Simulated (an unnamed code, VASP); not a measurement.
# Cross-check of Ge5H4 (Ge wire along [110], 15 atoms a period, H-terminated) between VASP and the unnamed code, part 2 of 2

Aim: how closely do two programs agree when they are given the same cell, functional and k mesh? The cell is taken from a series of runs on this material, whose earlier steps may have relaxed, scaled, displaced or heated it; both programs get it as it stands.

VASP 6.6.1 and the unnamed code.

So far: Set-up; the unnamed code: single point, PBE.

## Step 3: VASP: single point, PBE

Level of this step: PBE; plane waves and PAW (Ge_d, H) (VASP).

The same cell, functional, mesh and smearing now go to VASP, with its own data sets.

Lines of VASP's logs that name or quote its potential files are left out.

File INCAR:

```
SYSTEM = Ge5H4
PREC = Accurate
ENCUT = 410
EDIFF = 1E-06
NELM = 120
ISMEAR = -1
SIGMA = 0.05
LREAL = .FALSE.
ALGO = Normal
GGA = PE
NBANDS = 132
LORBIT = 11
LWAVE = .FALSE.
LCHARG = .FALSE.
ISIF = 2
LASPH = .TRUE.
GGA_COMPAT = .FALSE.
EFERMI = MIDGAP
KPAR = 4
```

File POSCAR:

```
Ge5H4
1.0
   17.2410000000      0.0000000000      0.0000000000
    0.0000000000     17.4930000000      0.0000000000
    0.0000000000      0.0000000000      4.0920981580
Ge H
15 12
Direct
    0.4186237960      0.3851287160      0.0000000000
    0.5003282930      0.2696702710      0.0000000000
    0.5031250320      0.5000000000      0.0000000000
    0.7465606510      0.3717550390      0.0000000000
    0.2532461310      0.5000000000      0.5000000000
    0.3371517130      0.3868054760      0.5000000000
    0.3371517130      0.6131945240      0.5000000000
    0.5803476780      0.2696064680      0.5000000000
    0.5803476780      0.7303935320      0.5000000000
    0.5864769730      0.5000000000      0.5000000000
    0.6667538580      0.3820372070      0.5000000000
    0.6667538580      0.6179627930      0.5000000000
    0.4186237960      0.6148712840      0.0000000000
    0.5003282930      0.7303297290      0.0000000000
    0.7465606510      0.6282449610      0.0000000000
    0.4466893550      0.8018667530      0.0000000000
    0.7859420520      0.2920425620      0.0000000000
    0.8120409540      0.4323008320      0.0000000000
    0.1991664310      0.5000000000      0.2009664550
    0.2864188960      0.3131744280      0.5000000000
    0.2864188960      0.6868255720      0.5000000000
    0.6327699160      0.1971265810      0.5000000000
    0.6327699160      0.8028734190      0.5000000000
    0.1991664310      0.5000000000      0.7990335450
    0.4466893550      0.1981332470      0.0000000000
    0.7859420520      0.7079574380      0.0000000000
    0.8120409540      0.5676991680      0.0000000000
```

File KPOINTS:

```
Automatic mesh
0
Gamma
1 1 20
0 0 0
```

PAW data sets: Ge_d and H (PBE family, release 64).

Run with:

```
$ mpirun -np 4 vasp_std
```

Numbers of over 12 decimals in the logs are rounded to 6 here.

What it wrote:

```text
[banner, memory and clock lines left out]
running    4 mpi-ranks, on    1 nodes
 distrk:  each k-point on    1 cores,    4 groups
 distr:  one band on    1 cores,    1 groups

 POSCAR found type information on POSCAR GeH
 POSCAR found :  2 types and      27 ions
|                                                                             |
|               ----> ADVICE to this user running VASP <----                  |
|                                                                             |
|     You have a (more or less) 'large supercell' and for larger cells it     |
|     might be more efficient to use real-space projection operators.         |
|     Therefore, try LREAL= Auto in the INCAR file.                           |
|     Mind: For very accurate calculation, you might also keep the            |
|     reciprocal projection scheme (i.e. LREAL=.FALSE.).                      |
|                                                                             |

 LDA part: xc-table for (Slater+PW92), standard interpolation
 POSCAR, INCAR and KPOINTS ok, starting setup
 FFT: planning ... GRIDC
 FFT: planning ... GRID_SOFT
 FFT: planning ... GRID
 WAVECAR not read
 entering main loop
       N       E                     dE             d eps       ncg     rms          rms(c)
DAV:   1     0.225885949638E+04    0.22589E+04   -0.98160E+04  3580   0.235E+03
DAV:   2     0.296119876161E+03   -0.19627E+04   -0.19083E+04  3720   0.586E+02
DAV:   3    -0.788943002388E+02   -0.37501E+03   -0.36786E+03  4084   0.214E+02
DAV:   4    -0.107803559606E+03   -0.28909E+02   -0.28726E+02  3280   0.680E+01
DAV:   5    -0.109107892844E+03   -0.13043E+01   -0.13029E+01  4224   0.148E+01    0.132E+01
DAV:   6    -0.106643243544E+03    0.24646E+01   -0.11085E+00  3464   0.930E+00    0.765E+00
DAV:   7    -0.105574604638E+03    0.10686E+01   -0.41767E+00  3208   0.795E+00    0.131E+00
DAV:   8    -0.105546157716E+03    0.28447E-01   -0.69765E-01  3360   0.667E+00    0.759E-01
DAV:   9    -0.105532644407E+03    0.13513E-01   -0.10468E-01  3536   0.584E+00    0.355E-01
DAV:  10    -0.105530996140E+03    0.16483E-02   -0.31973E-02  4144   0.194E+00    0.224E-01
DAV:  11    -0.105528376193E+03    0.26199E-02   -0.16018E-02  3480   0.107E+00    0.115E-01
DAV:  12    -0.105528216598E+03    0.15959E-03   -0.53022E-03  3456   0.114E+00    0.893E-02
DAV:  13    -0.105528814357E+03   -0.59776E-03   -0.16589E-03  3520   0.552E-01    0.348E-02
DAV:  14    -0.105530207525E+03   -0.13932E-02   -0.12672E-03  3192   0.451E-01    0.310E-02
[...]
DAV:  18    -0.105532443113E+03   -0.22162E-03   -0.38784E-05  3256   0.766E-02    0.411E-03
DAV:  19    -0.105532571635E+03   -0.12852E-03   -0.23762E-05  4056   0.365E-02    0.338E-03
DAV:  20    -0.105532720042E+03   -0.14841E-03   -0.11239E-05  2752   0.301E-02    0.142E-03
DAV:  21    -0.105532765716E+03   -0.45674E-04   -0.27858E-06  2384   0.227E-02    0.112E-03
DAV:  22    -0.105532792821E+03   -0.27105E-04   -0.20118E-06  2240   0.862E-03    0.873E-04
DAV:  23    -0.105532806066E+03   -0.13245E-04   -0.14107E-06  2212   0.829E-03    0.478E-04
DAV:  24    -0.105532807332E+03   -0.12661E-05   -0.25780E-07  2120   0.758E-03    0.211E-04
DAV:  25    -0.105532807867E+03   -0.53534E-06   -0.21514E-07  1948   0.357E-03
   1 F= -.10553281E+03 E0= -.10553281E+03  d E =-.296311E-07
```

Parts of OUTCAR (step 3):

```text
ion  position               nearest neighbor table
   1  0.419  0.385  0.000-   2 2.46   6 2.48   6 2.48   3 2.48
   2  0.500  0.270  0.000-  25 1.56   1 2.46   8 2.47   8 2.47
   3  0.503  0.500  0.000-   1 2.48  13 2.48  10 2.50  10 2.50
   4  0.747  0.372  0.000-  18 1.55  17 1.55  11 2.47  11 2.47
   5  0.253  0.500  0.500-  19 1.54  24 1.54   6 2.45   7 2.45
   6  0.337  0.387  0.500-  20 1.56   5 2.45   1 2.48   1 2.48
   7  0.337  0.613  0.500-  21 1.56   5 2.45  13 2.48  13 2.48
   8  0.580  0.270  0.500-  22 1.56  11 2.47   2 2.47   2 2.47
   9  0.580  0.730  0.500-  23 1.56  12 2.47  14 2.47  14 2.47
  10  0.586  0.500  0.500-  11 2.48  12 2.48   3 2.50   3 2.50
  11  0.667  0.382  0.500-   8 2.47   4 2.47   4 2.47  10 2.48
  12  0.667  0.618  0.500-   9 2.47  15 2.47  15 2.47  10 2.48
  13  0.419  0.615  0.000-  14 2.46   7 2.48   7 2.48   3 2.48
  14  0.500  0.730  0.000-  16 1.56  13 2.46   9 2.47   9 2.47
  15  0.747  0.628  0.000-  27 1.55  26 1.55  12 2.47  12 2.47
  16  0.447  0.802  0.000-  14 1.56
  17  0.786  0.292  0.000-   4 1.55
  18  0.812  0.432  0.000-   4 1.55
  19  0.199  0.500  0.201-   5 1.54
  20  0.286  0.313  0.500-   6 1.56
  21  0.286  0.687  0.500-   7 1.56
  22  0.633  0.197  0.500-   8 1.56
  23  0.633  0.803  0.500-   9 1.56
  24  0.199  0.500  0.799-   5 1.54
  25  0.447  0.198  0.000-   2 1.56
  26  0.786  0.708  0.000-  15 1.55
  27  0.812  0.568  0.000-  15 1.55

  LATTYP: Found a simple orthorhombic cell.
 ALAT       =     4.0920981580
 B/A-ratio  =     4.2132420422
 C/A-ratio  =     4.2748241427

 Subroutine GETGRP returns: Found  4 space group operations
 (whereof  4 operations were pure point group operations)

The static configuration has the point symmetry C_2v.

 Found     11 irreducible k-points:

   k-points           NKPTS =     11   k-points in BZ     NKDIM =     11   number of bands    NBANDS=    132

   dimension x,y,z NGX =   120 NGY =  120 NGZ =   28
   dimension x,y,z NGXF=   240 NGYF=  240 NGZF=   56

   ENCUT  =  410.0 eV  30.13 Ry    5.49 a.u.  28.46 28.88  6.76*2*pi/ulx,y,z

   NELECT =     222.0000    total number of electrons

 k-points in reciprocal lattice and weights: Automatic mesh
   0.00000000  0.00000000  0.00000000       0.050
   0.00000000  0.00000000  0.05000000       0.100
   0.00000000  0.00000000  0.10000000       0.100
   0.00000000  0.00000000  0.15000000       0.100
   0.00000000  0.00000000  0.20000000       0.100
   0.00000000  0.00000000  0.25000000       0.100
   0.00000000  0.00000000  0.30000000       0.100
   0.00000000  0.00000000  0.35000000       0.100
   0.00000000  0.00000000  0.40000000       0.100
   0.00000000  0.00000000  0.45000000       0.100
   0.00000000  0.00000000  0.50000000       0.050

 average (electrostatic) potential at core
       1 -80.8050       2 -80.7780       3 -80.8443       4 -80.7452       5 -80.5968
       6 -80.7690       7 -80.7690       8 -80.7706       9 -80.7706      10 -80.8749
      11 -80.8086      12 -80.8086      13 -80.8050      14 -80.7780      15 -80.7452
      16 -38.6156      17 -38.5809      18 -38.6159      19 -38.6557      20 -38.5920
      21 -38.5920      22 -38.5920      23 -38.5920      24 -38.6557      25 -38.6156
      26 -38.5809      27 -38.6159

 E-fermi :  -1.4242

 k-point     1 :       0.0000    0.0000    0.0000
  band No.  band energies     occupation
    ...
    107      -3.0612      2.00000
    108      -3.0150      2.00000
    109      -3.0112      2.00000
    110      -2.4998      2.00000
    111      -2.2043      2.00000
    112      -0.6066      0.00000
    113      -0.5961      0.00000
    114      -0.5351      0.00000
    115      -0.4291      0.00000
    116      -0.2998      0.00000
    ...

 k-point     2 :       0.0000    0.0000    0.0500
  band No.  band energies     occupation
    ...
    107      -3.1586      2.00000
    108      -3.0501      2.00000
    109      -2.8697      2.00000
    110      -2.6800      2.00000
    111      -2.4263      2.00000
    112      -0.4094      0.00000
    113      -0.4032      0.00000
    114      -0.3362      0.00000
    115      -0.2419      0.00000
    116      -0.1177      0.00000
    ...

 k-point     3 :       0.0000    0.0000    0.1000
  band No.  band energies     occupation
    ...
    107      -3.1919      2.00000
    108      -3.1395      2.00000
    109      -2.9919      2.00000
    110      -2.8537      2.00000
    111      -2.7974      2.00000
    112       0.0058      0.00000
    113       0.0180      0.00000
    114       0.1244      0.00000
    115       0.1931      0.00000
    116       0.2812      0.00000
    ...

  Total       -1.6235944     -1.6770404     -1.4754967      0.0000000      0.0000000      0.0000000
  in kB       -2.1077318     -2.1771148     -1.9154731      0.0000000      0.0000000      0.0000000
  external PRESSURE =      -2.0667732 kB  Pullay stress =       0.0000000 kB

  energy-cutoff  :      410.00
  volume of cell :     1234.16
      direct lattice vectors                 reciprocal lattice vectors
    17.241000000  0.000000000  0.000000000     0.058001276  0.000000000  0.000000000
     0.000000000 17.493000000  0.000000000     0.000000000  0.057165723  0.000000000
     0.000000000  0.000000000  4.092098158     0.000000000  0.000000000  0.244373415

 POSITION                                       TOTAL-FORCE (eV/Angst)
 -----------------------------------------------------------------------------------
      7.21749      6.73706      0.00000        -0.001567     -0.002036      0.000000
      8.62616      4.71734      0.00000        -0.007985     -0.015336      0.000000
      8.67438      8.74650      0.00000        -0.000097      0.000000      0.000000
     12.87145      6.50311      0.00000         0.026591     -0.002724      0.000000
      4.36622      8.74650      2.04605        -0.024619      0.000000      0.000000
      5.81283      6.76639      2.04605        -0.011740     -0.012971      0.000000
      5.81283     10.72661      2.04605        -0.011740      0.012971      0.000000
     10.00577      4.71623      2.04605         0.013706     -0.012653     -0.000000
     10.00577     12.77677      2.04605         0.013706      0.012653      0.000000
     10.11145      8.74650      2.04605         0.001453      0.000000      0.000000
     11.49550      6.68298      2.04605        -0.003458     -0.001558      0.000000
     11.49550     10.81002      2.04605        -0.003458      0.001558      0.000000
      7.21749     10.75594      0.00000        -0.001567      0.002036      0.000000
      8.62616     12.77566      0.00000        -0.007985      0.015336      0.000000
     12.87145     10.98989      0.00000         0.026591      0.002724      0.000000
      7.70137     14.02706      0.00000         0.011062     -0.017318      0.000000
     13.55043      5.10870      0.00000        -0.012068      0.020778      0.000000
     14.00040      7.56224      0.00000        -0.016781     -0.016771      0.000000
      3.43383      8.74650      0.82237         0.014080      0.000000      0.017696
      4.93815      5.47836      2.04605         0.010620      0.016262     -0.000000
      4.93815     12.01464      2.04605         0.010620     -0.016262      0.000000
     10.90959      3.44834      2.04605        -0.010830      0.016106      0.000000
     10.90959     14.04466      2.04605        -0.010830     -0.016106      0.000000
      3.43383      8.74650      3.26972         0.014080      0.000000     -0.017696
      7.70137      3.46594      0.00000         0.011062      0.017318      0.000000
     13.55043     12.38430      0.00000        -0.012068     -0.020778      0.000000
     14.00040      9.93076      0.00000        -0.016781      0.016771      0.000000
 -----------------------------------------------------------------------------------
    total drift:                                0.005270      0.000000     -0.000001

  FREE ENERGIE OF THE ION-ELECTRON SYSTEM (eV)
  ---------------------------------------------------
  free  energy   TOTEN  =      -105.5328078672 eV

  energy  without entropy=     -105.5328078375  energy(sigma->0) =     -105.53280785

 total charge
# of ion       s       p       d       tot
------------------------------------------
    1        1.117   1.250  10.016  12.383
    2        1.102   1.314  10.032  12.448
    3        1.123   1.226  10.016  12.365
    4        1.091   1.366  10.047  12.505
    5        1.096   1.403  10.048  12.547
    6        1.103   1.310  10.031  12.443
    7        1.103   1.310  10.031  12.443
    8        1.101   1.315  10.031  12.447
    9        1.101   1.315  10.031  12.447
   10        1.123   1.221  10.016  12.360
   11        1.113   1.260  10.015  12.387
   12        1.113   1.260  10.015  12.387
   13        1.117   1.250  10.016  12.383
   14        1.102   1.314  10.032  12.448
   15        1.091   1.366  10.047  12.505
   16        0.535   0.012   0.000   0.547
   17        0.539   0.012   0.000   0.551
   18        0.539   0.012   0.000   0.552
   19        0.544   0.015   0.000   0.559
   20        0.535   0.012   0.000   0.547
   21        0.535   0.012   0.000   0.547
   22        0.535   0.012   0.000   0.547
   23        0.535   0.012   0.000   0.547
   24        0.544   0.015   0.000   0.559
   25        0.535   0.012   0.000   0.547
   26        0.539   0.012   0.000   0.551
   27        0.539   0.012   0.000   0.552
--------------------------------------------------
tot         23.050  19.630 150.423 193.102

[... 3 further parts left out ...]
```

## Step 4: Comparison

Known differences besides the potentials themselves: the cutoff is 420 eV in the unnamed code and 410 eV in VASP. Total energies have different zeros and are not compared.

Compared:

```tsv
quantity	unnamed code	VASP	difference
gap on the k mesh (eV)	1.593	1.598	-0.005
```

A gap on the mesh is an upper bound, since the band edges may lie between its points.

## Step 5: Summary of results

```
difference in gap on the k mesh (single point, PBE) : -0.0048 eV
```

The difference in gap on the k mesh is -0.0048 eV (single point, PBE), within the 0.08 eV picked in this series as the mark of a large difference. Such differences can come from data sets, numerical settings and the points named under the comparisons, not from the functional's error against experiment.

[Lines on the potential files, build, host, timing and source positions are cut from VASP's logs without a mark.]

[Logs are printed without paths, hosts, clocks, repeated set-up lines and the standing remarks that a program may print on its own settings, such as how far it seeks lower states.]

[Hosts, paths, dates, database ids (printed as entryN), source tags and the programs' standing remarks are cut or masked in the printed files.]

[VASP runs that did not converge can be left out without a line of their own.]
